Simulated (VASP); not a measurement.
Consider the following.

```xyz
1
Lattice="0.0000 2.1964 2.1964 2.1964 0.0000 2.1964 2.1964 2.1964 0.0000" Properties=species:S:1:pos:R:3 pbc="T T T"
Ca     0.0000     0.0000     0.0000
```

All values below come from PBEsol GGA, VASP's PBE PAW potentials (set 64) (plane waves; VASP). Numerical set-up: 500 eV cut-off, 14×14×14 Γ-centred mesh, first-order Methfessel-Paxton smearing of 0.10 eV, potentials Ca_sv.

Energy and stress use the plane-wave basis of the starting cell.

Problem. The ions, cell shape and volume at an external pressure of 45.0 GPa are relaxed. Give the cell that the relaxation ends in.

Solution. 
```xyz
1
Lattice="0.0000 2.0833 2.0833 2.0833 0.0000 2.0833 2.0833 2.0833 0.0000" Properties=species:S:1:pos:R:3 pbc="T T T"
Ca     0.0000     0.0000     0.0000
```
Space group Fm-3m (225), at a tolerance of 0.03 Å.

Problem. How do energy and volume change from the first to the last step?

Solution. The energy (σ→0) changes by +716.1 meV/atom and the volume by -14.7 %, in 3 ionic steps.

The crystal is Ca held in the fcc structure, which is hypothetical at this pressure: on compression, real calcium turns bcc and then simple cubic before 45 GPa. The starting cell is already compressed, at about 30 GPa. This run relaxes it under an external pressure of 45 GPa. Symmetry was kept, so distortions that lower it aren't found.
